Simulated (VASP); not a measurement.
Computed results, one entry a study.

**In2Se2 monolayer: relaxation and electronic structure**

The cell holds 4 atoms: 2 Se and 2 In. Its edges and angles: a = 3.968 Å, b = 3.968 Å, c = 23.143 Å, α = 90.0°, β = 90.0°, γ = 120.0°. Vacuum lies along c.

```xyz
4
Lattice="3.9677 0.0000 0.0000 -1.9838 3.4361 0.0000 0.0000 0.0000 23.1429" Properties=species:S:1:pos:R:3
Se    0.0000    2.2907    8.8845
Se    0.0000    2.2907   14.2584
In    0.0000    0.0000   10.1985
In    0.0000    0.0000   12.9444
```

| Item | Value |
| --- | --- |
| method | PBEsol with D3(BJ); plane waves and PAW (Se, In) (and 1 further level or step) |
| program | VASP 6.6.1 |
| settings of one run | PAW datasets (Se, In), PAW release PBE 64, 12×12×1 k-mesh, ENCUT 400 eV, ISMEAR -1, SIGMA 0.05 eV |
| notes | Values taken over the cell’s volume include its vacuum. Semilocal band edges put the ionisation potential too low and the gap too small. |
| ionisation potential of the slab | 6.10 eV |
| polarisability per area of the slab or monolayer | 0.576 Å |

The ionisation potential is 6.10 eV at both faces. The atom that ends on top (Se) moved outwards by 0.12 Å, counted from the mean of all atoms.

Measured cost of this study's runs, whether or not they are used above (VASP, PBEsol+D3(BJ), InSe, 4 atoms, k-mesh 12×12×1), all on 2 MPI ranks of Intel Xeon 6975P-C (Granite Rapids), shared host:

| run | cutoff | runs | wall time |
| --- | --- | --- | --- |
| cell relaxation | 400 eV | 1 | 53 s |
| SCF and DOS | 300 eV | 1 | 15 s |
| SCF | 300 eV | 2 | 11 s each |

[Lines on the potential files, build, host, timing and source positions are cut from VASP's logs without a mark.]

[Logs are printed without paths, hosts, clocks, repeated set-up lines and the standing remarks that a program may print on its own settings, such as how far it seeks lower states.]

[Hosts, paths, dates, database ids (printed as entryN), source tags and the programs' standing remarks are cut or masked in the printed files.]

[In band tables of VASP the shares of atoms and orbitals are scaled to a sum of 1 inside the atoms' spheres.]

[Runs that stopped without an error message from VASP are left out.]
